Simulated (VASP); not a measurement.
# CuPd (P-1) in VASP: single point with PBEsol

Aim: the single point of CuPd with PBEsol.

All numbers are computed with VASP 6.6.1; they aren't measurements. Logs are shortened: lines on timing, memory, paths and dates and some standing lists are left out, and cuts for length are marked.

### 1 The cell of the first run

The typed cell holds 8 atoms: a = 4.663 Å, b = 4.389 Å, c = 5.528 Å, α = 90.07°, β = 107.22°, γ = 105.01°.

### 2 Single point, PBEsol

Contents of INCAR:

```
  PREC = Accurate
  ENCUT = 600
  EDIFF = 1E-6
  ISMEAR = 0
  SIGMA = 0.1
  LREAL = False
  LASPH = True
  NELM = 120
  ALGO = Normal
  ISIF = 2
  LWAVE = False
  LCHARG = False
  GGA = PS
  NBANDS = 52
  GGA_COMPAT = False
```

Contents of KPOINTS:

```
Automatic mesh
0
Gamma
  6 4 4
```

Contents of POSCAR:

```
CuPd
1.0
   -1.7233450271     -3.8809015173     -1.9273081033
   -3.4345262105      1.9307010551      1.9346436472
    0.0024840599      3.9076198223     -3.9105368868
Cu Pd
4 4
Direct
    0.4827712216      0.2644886090      0.8706083031
    0.4827712216      0.2644886090      0.3706083031
    0.0172287784     -0.0144886090      0.5043916969
    0.0172287784     -0.0144886090      0.0043916969
    0.5155578779      0.7794603486      0.6286890121
   -0.0155578779      0.4705396514      0.7463109879
    0.5155578779      0.7794603486      0.1286890121
   -0.0155578779      0.4705396514      0.2463109879
```

Potentials or basis: VASP PAW PBE potentials, release 64 (Cu, Pd).

The run is started by

```bash
> cat potpaw_PBE.64/Cu/POTCAR potpaw_PBE.64/Pd/POTCAR > POTCAR
> mpirun -np 1 vasp_std > vasp.out
```

OUTCAR:

```text
PREC = Accurate
   ENCUT = 600
   EDIFF = 1E-6
   ISMEAR = 0
   LREAL = False
   LASPH = True
   NELM = 120
   ISIF = 2
   GGA = PS

 ion  position               nearest neighbor table
   1  0.483  0.264  0.871-   3 2.52   4 2.52   6 2.57   8 2.57   5 2.57   7 2.58   6 2.61   7 2.62
                             5 2.62   2 2.76   2 2.76
   2  0.483  0.264  0.371-   4 2.52   3 2.52   8 2.57   6 2.57   7 2.57   5 2.58   8 2.61   5 2.62
                             7 2.62   1 2.76   1 2.76
   3  0.017  0.986  0.504-   1 2.52   2 2.52   5 2.57   7 2.57   6 2.57   8 2.58   5 2.61   8 2.62
                             6 2.62   4 2.76   4 2.76
   4  0.017  0.986  0.004-   2 2.52   1 2.52   7 2.57   5 2.57   8 2.57   6 2.58   7 2.61   6 2.62
                             8 2.62   3 2.76   3 2.76
   5  0.516  0.779  0.629-   3 2.57   4 2.57   1 2.57   2 2.58   3 2.61   2 2.62   1 2.62   8 2.76
                             6 2.76   7 2.76   7 2.76   6 2.78   6 3.18
   6  0.984  0.471  0.746-   1 2.57   2 2.57   3 2.57   4 2.58   1 2.61   4 2.62   3 2.62   7 2.76
                             5 2.76   8 2.76   8 2.76   5 2.78   5 3.18
   7  0.516  0.779  0.129-   4 2.57   3 2.57   2 2.57   1 2.58   4 2.61   1 2.62   2 2.62   6 2.76
                             8 2.76   5 2.76   5 2.76   8 2.78   8 3.18
   8  0.984  0.471  0.246-   2 2.57   1 2.57   4 2.57   3 2.58   2 2.61   3 2.62   4 2.62   5 2.76
                             7 2.76   6 2.76   6 2.76   7 2.78   7 3.18

  LATTYP: Found a triclinic cell.
 ALAT       =     6.0862558659
 B/A-ratio  =     0.9083207624
 C/A-ratio  =     0.7211910663
 COS(alpha) =     0.0012190620
 COS(beta)  =     0.1995986125
 COS(gamma) =     0.6814750759

  Lattice vectors:

 A1 = (  -1.7208609672,   0.0267183050,  -5.8378449901)
 A2 = (   0.0024840599,   3.9076198223,  -3.9105368868)
 A3 = (   3.4345262105,  -1.9307010551,  -1.9346436472)

Analysis of symmetry for initial positions (statically):
=====================================================================
 Subroutine PRICEL returns following result:

  LATTYP: Found a triclinic cell.
 ALAT       =     4.6640884889
 B/A-ratio  =     0.5926423332
 C/A-ratio  =     0.9410956434
 COS(alpha) =     0.0012190620
 COS(beta)  =     0.2597374762
 COS(gamma) =     0.2966271753

  Lattice vectors:

 A1 = (  -1.7221029971,  -1.9270916062,  -3.8825765467)
 A2 = (   0.0012420300,   1.9538099112,  -1.9552684434)
 A3 = (   3.4345262105,  -1.9307010551,  -1.9346436472)

   2 primitive cells build up your supercell.

 Routine SETGRP: Setting up the symmetry group for a
 triclinic supercell.

 Subroutine GETGRP returns: Found  2 space group operations
 (whereof  1 operations were pure point group operations)
 out of a pool of  2 trial point group operations.

The static configuration has the point symmetry C_1 .
 The point group associated with its full space group is S_2 .

Analysis of symmetry for dynamics (positions and initial velocities):
=====================================================================
 Subroutine PRICEL returns following result:

  LATTYP: Found a triclinic cell.
 ALAT       =     4.6640884889
 B/A-ratio  =     0.5926423332
 C/A-ratio  =     0.9410956434
 COS(alpha) =     0.0012190620
 COS(beta)  =     0.2597374762
 COS(gamma) =     0.2966271753

  Lattice vectors:

 A1 = (  -1.7221029971,  -1.9270916062,  -3.8825765467)
 A2 = (   0.0012420300,   1.9538099112,  -1.9552684434)
 A3 = (   3.4345262105,  -1.9307010551,  -1.9346436472)

   2 primitive cells build up your supercell.

 Routine SETGRP: Setting up the symmetry group for a
 triclinic supercell.

 Subroutine GETGRP returns: Found  2 space group operations
 (whereof  1 operations were pure point group operations)
 out of a pool of  2 trial point group operations.

The dynamic configuration has the point symmetry C_1 .
 The point group associated with its full space group is S_2 .

 Subroutine INISYM returns: Found  2 space group operations
 (whereof  1 operations are pure point group operations),
 and found     2 'primitive' translations

----------------------------------------------------------------------------------------

                                     Primitive cell

  volume of cell :      52.0100

  direct lattice vectors                    reciprocal lattice vectors
    -1.722102997 -1.927091606 -3.882576547    -0.145259783 -0.129071616 -0.129067607
     0.001242030  1.953809911 -1.955268443     0.072444864  0.320447200 -0.191184544
     3.434526211 -1.930701055 -1.934643647     0.218300187 -0.064833578 -0.064646546

  length of vectors
     4.664088489  2.764136284  4.389353357     0.233277375  0.380113399  0.236722496

  position of ions in fractional coordinates (direct lattice)
     0.482771222  0.258445385  0.735511391
     0.017228778  0.991554615  0.014488609
     0.515557878  0.741820146  0.220539651
     0.984442122  0.508179854  0.529460349

  ion indices of the primitive-cell ions
   primitive index   ion index
                 1           1
                 2           4
                 3           5
                 4           6

----------------------------------------------------------------------------------------

 KPOINTS: Automatic mesh

Automatic generation of k-mesh.
 Grid dimensions read from file:
 generate k-points for:    6    4    4

 Generating k-lattice:

  Cartesian coordinates                     Fractional coordinates (reciprocal lattice)
    -0.024209964 -0.021511936 -0.021511268     0.166666667 -0.000000000 -0.000000000
    -0.054575047  0.016208394  0.016161636    -0.000000000  0.250000000  0.000000000
    -0.009101865  0.023921948 -0.040031519    -0.000000000  0.000000000  0.250000000

  Length of vectors
     0.038879563  0.059180624  0.047514482

  Shift w.r.t. Gamma in fractional coordinates (k-lattice)
     0.000000000  0.000000000  0.000000000

 Subroutine IBZKPT returns following result:
 ===========================================

 Found     52 irreducible k-points:

 Following reciprocal coordinates:
            Coordinates               Weight
  0.000000  0.000000  0.000000      1.000000
  0.166667 -0.000000  0.000000      2.000000
  0.333333  0.000000  0.000000      2.000000
  0.500000 -0.000000  0.000000      1.000000
 -0.000000  0.250000  0.000000      2.000000
  0.166667  0.250000  0.000000      2.000000
[... 16 lines left out ...]
  0.333333  0.250000  0.250000      2.000000
  0.500000  0.250000  0.250000      2.000000
 [... further k-points ...]
   k-points           NKPTS =     52   k-points in BZ     NKDIM =     52   number of bands    NBANDS=     52
   number of dos      NEDOS =    301   number of ions     NIONS =      8
   total plane-waves  NPLWV =  69120
   dimension x,y,z NGX =    40 NGY =   36 NGZ =   48
   dimension x,y,z NGXF=    80 NGYF=   72 NGZF=   96
   ions per type =               4   4
   NGX,Y,Z   is equivalent  to a cutoff of  14.26, 13.63, 14.43 a.u.
   NGXF,Y,Z  is equivalent  to a cutoff of  28.52, 27.27, 28.87 a.u.
 SYSTEM =  unknown system
   PREC   = accura    normal or accurate (medium, high low for compatibility)
   ISTART =      0    job   : 0-new  1-cont  2-samecut
   ICHARG =      2    charge: 1-file 2-atom 10-const
   ISPIN  =      1    spin polarized calculation?
   LNONCOLLINEAR =      F non collinear calculations
   LSORBIT =      F    spin-orbit coupling
   LASPH  =      T    aspherical Exc in radial PAW
   ENCUT  =  600.0 eV  44.10 Ry    6.64 a.u.   9.31  8.77 11.04*2*pi/ulx,y,z
   NELM   =    120;   NELMIN=  2; NELMDL= -5     # of ELM steps
   EDIFF  = 0.1E-05   stopping-criterion for ELM
   LREAL  =      F    real-space projection
   EDIFFG = 0.1E-04   stopping-criterion for IOM
   NSW    =      0    number of steps for IOM
   IBRION =     -1    ionic relax: 0-MD 1-quasi-New 2-CG
   NFREE  =      0    steps in history (QN), initial steepest desc. (CG)
   ISIF   =      2    stress and relaxation
   ISYM   =      2    0-nonsym 1-usesym 2-fastsym
   POTIM  = 0.5000    time-step for ionic-motion
   TEBEG  =    0.0;   TEEND  =   0.0 temperature during run
   PSTRESS=    0.0 pullay stress
   NELECT =      84.0000    total number of electrons
   NUPDOWN=      -1.0000    fix difference up-down
   EMIN   =  10.00;   EMAX   =-10.00  energy-range for DOS
   EFERMI =   0.00;   METHOD = LEGACY
   ISMEAR =     0;   SIGMA  =   0.10  broadening in eV -4-tet -1-fermi 0-gaus
   EFERMI_NEDOS =   21; number of points for ismear=-14 and -15
   IALGO  =     38    algorithm
   IMIX   =      4    mixing-type and parameters
     AMIX     =   0.40;   BMIX     =  1.00
     AMIX_MAG =   1.60;   BMIX_MAG =  1.00
  volume/ion in A,a.u.               =      13.00        87.75
  Fermi-wavevector in a.u.,A,eV,Ry     =   1.524505  2.880897 31.621519  2.324116
  Thomas-Fermi vector in A             =   2.632803
   LORBIT       =      0    0 simple, 1 ext, 2 COOP (PROOUT), +10 PAW based schemes
   GGA     = PS    functional components
   LHFCALC =     F    Hartree Fock is set to
   AEXX    =    0.0000 exact exchange contribution
   IVDW    =     0    specifies the selected vdW correction
   LEPSILON=     F    determine dielectric tensor
   LRPA    =     F    only Hartree local field effects (RPA)
 non-spin polarized calculation
 Gauss-broadening in eV      SIGMA  =   0.10
  energy-cutoff  :      600.00
  volume of cell :      104.02
 maximum number of plane-waves:      3491
 NGX is ok and might be reduce to    40
   NGX = 19   NGY = 17   NGZ = 23

 number of electron      84.0000004 magnetization

 Free energy of the ion-electron system (eV)
  ---------------------------------------------------
  ext. energy  EPLUGINS =         0.00000000
  ---------------------------------------------------
  free energy    TOTEN  =       -41.86762816 eV

  energy without entropy =      -41.84936635  energy(sigma->0) =      -41.85849725

 E-fermi :   8.6644     XC(G=0): -13.2805

 val. band max:        8.6226031538   @ k =   0.5000   0.2500   0.5000
 cond. band min:       8.7086461792   @ k =  -0.3333   0.2500   0.0000
 fundamental gap:      0.0860430254
 Fermi energy:         8.6644113899

 k-point     1 :       0.0000    0.0000    0.0000
  band No.  band energies     occupation
      1       0.5319      2.00000
      2       3.5241      2.00000
      3       4.0439      2.00000
      4       4.1230      2.00000
      5       4.2332      2.00000
      6       4.3401      2.00000
[... 44 lines left out ...]
     51      16.2349      0.00000
     52      17.2195      0.00000

 k-point     2 :       0.1667   -0.0000    0.0000
  band No.  band energies     occupation
      1       0.7881      2.00000
      2       3.4152      2.00000
      3       4.0358      2.00000
      4       4.0913      2.00000
      5       4.1976      2.00000
      6       4.2725      2.00000
[... 44 lines left out ...]
     51      16.5199      0.00000
     52      17.1847      0.00000

 k-point     3 :       0.3333    0.0000    0.0000
  band No.  band energies     occupation
      1       1.5057      2.00000
      2       3.1209      2.00000
      3       3.8198      2.00000
      4       4.0781      2.00000
      5       4.0914      2.00000
      6       4.1405      2.00000
[... 44 lines left out ...]
     51      17.1706      0.00000
     52      18.3592      0.00000
[... 1046 lines left out ...]
 k-point    23 :       0.3333    0.2500    0.2500
  band No.  band energies     occupation
      1       2.8473      2.00000
      2       3.2835      2.00000
      3       3.3284      2.00000
      4       3.9805      2.00000
      5       4.0118      2.00000
      6       4.2637      2.00000
[... 44 lines left out ...]
     51      18.1366      0.00000
     52      18.7464      0.00000

 k-point    24 :       0.5000    0.2500    0.2500
  band No.  band energies     occupation
      1       2.4558      2.00000
      2       3.5048      2.00000
      3       3.6461      2.00000
      4       3.8154      2.00000
      5       4.0779      2.00000
      6       4.3494      2.00000
[... 44 lines left out ...]
     51      17.9995      0.00000
     52      18.4703      0.00000

 [... further k-points ...]

------------------------ aborting loop because EDIFF is reached ----------------------------------------

  FORCE on cell =-STRESS in cart. coord.  units (eV):
  Direction    XX          YY          ZZ          XY          YZ          ZX
  --------------------------------------------------------------------------------------
  -------------------------------------------------------------------------------------
  Total        0.1797737      0.3762049      0.3762263      0.0007207      0.0223729      0.0005445
  in kB        2.7689789      5.7945267      5.7948570      0.0111004      0.3445998      0.0083873
  external PRESSURE =       4.7861208 kB  Pullay stress =       0.0000000 kB

 VOLUME and BASIS-vectors are now :
 -----------------------------------------------------------------------------
  energy-cutoff  :      600.00
  volume of cell :      104.02
      direct lattice vectors                 reciprocal lattice vectors
    -1.723345027 -3.880901517 -1.927308103    -0.145259783 -0.129071616 -0.129067607
    -3.434526211  1.930701055  1.934643647    -0.218300187  0.064833578  0.064646546
     0.002484060  3.907619822 -3.910536887    -0.036407459  0.095687792 -0.160126076

 POSITION                                       TOTAL-FORCE (eV/Angst)
 -----------------------------------------------------------------------------------
     -1.73821      2.03907     -3.82330        -0.000569      0.004222      0.004550
     -1.73945      0.08526     -1.86804        -0.000569      0.004222      0.004550
     -3.41320      3.80684     -0.09903         0.000569     -0.004222     -0.004550
     -3.41444      1.85303      1.85623         0.000569     -0.004222     -0.004550
     -3.56400      1.96075     -1.94417         0.032302      0.008458      0.007365
     -3.31076      0.00425     -3.90547        -0.032302     -0.008458     -0.007365
     -3.56524      0.00694      0.01110         0.032302      0.008458      0.007365
     -3.31200     -1.94956     -1.95020        -0.032302     -0.008458     -0.007365
 -----------------------------------------------------------------------------------
    total drift:                                0.000000      0.000000     -0.000000

  FREE ENERGIE OF THE ION-ELECTRON SYSTEM (eV)
  ---------------------------------------------------
  free  energy   TOTEN  =       -41.8676281584 eV

  energy  without entropy=      -41.8493663455  energy(sigma->0) =      -41.85849725
```

Run time: 7.7 min. Hardware: 1 thread of Oxide Virtual Turin-like, shared host; peak memory 0.38 GiB.

What came out:

- Free energy: -41.8676 eV
- Pressure: 0.5 GPa
- Largest force: 0.034 eV/Å
- Band gap on the k mesh: zero (bands 42 and 43 overlap by 0.72 eV)

Forces in eV/Å, atoms in the order of the input:
```
Cu  -0.001  0.004  0.005
Cu  -0.001  0.004  0.005
Cu   0.001 -0.004 -0.005
Cu   0.001 -0.004 -0.005
Pd   0.032  0.008  0.007
Pd  -0.032 -0.008 -0.007
Pd   0.032  0.008  0.007
Pd  -0.032 -0.008 -0.007
```

Stress tensor (GPa, compression positive):
```
0.28 0.00 0.00
0.00 0.58 0.03
0.00 0.03 0.58
```

Caveat: the k points lie up to 0.37 Å⁻¹ apart, too coarse for converged energies and pressures of a metal; the PAW data sets were made with another functional, which shifts forces and pressure a little.

The gap in the log of VASP goes by the Fermi energy; the results here count the filled bands.